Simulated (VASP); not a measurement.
Magnetocrystalline anisotropy of MnPt (space group P4/mmm) from spin-orbit runs on the fixed collinear density, with SAXIS along Cartesian [0 0 1] and [1 0 0]. The cell holds one Mn atom, so all Mn moments are parallel (ferromagnetic order); real MnPt is an antiferromagnet, whose anisotropy can differ in size and sign.

```
CELL_PARAMETERS angstrom
      2.94520     0.00000     0.00000
      0.00000     2.94520     0.00000
      0.00000     0.00000     3.47648
ATOMIC_POSITIONS crystal
  Mn 0.00000 0.00000 0.00000
  Pt 0.50000 0.50000 0.50000
```

Calculation: PBE GGA with spin-orbit coupling, VASP's PBE PAW potentials (set 64) (plane waves; VASP). Settings: 400 eV cut-off, 14×14×12 Γ-centred mesh, tetrahedra with Blöchl corrections, potentials Mn_pv Pt.

Such energies are good to about 0.2 meV per cell.

Task: Which of the two axes is easier, and by how much?

Result: [0 0 1] is easier, by 2.4 meV per cell.

The structure comes from a computed database's MnPt entry (P4/mmm); how it stands against other phases isn't given here. It was relaxed first.
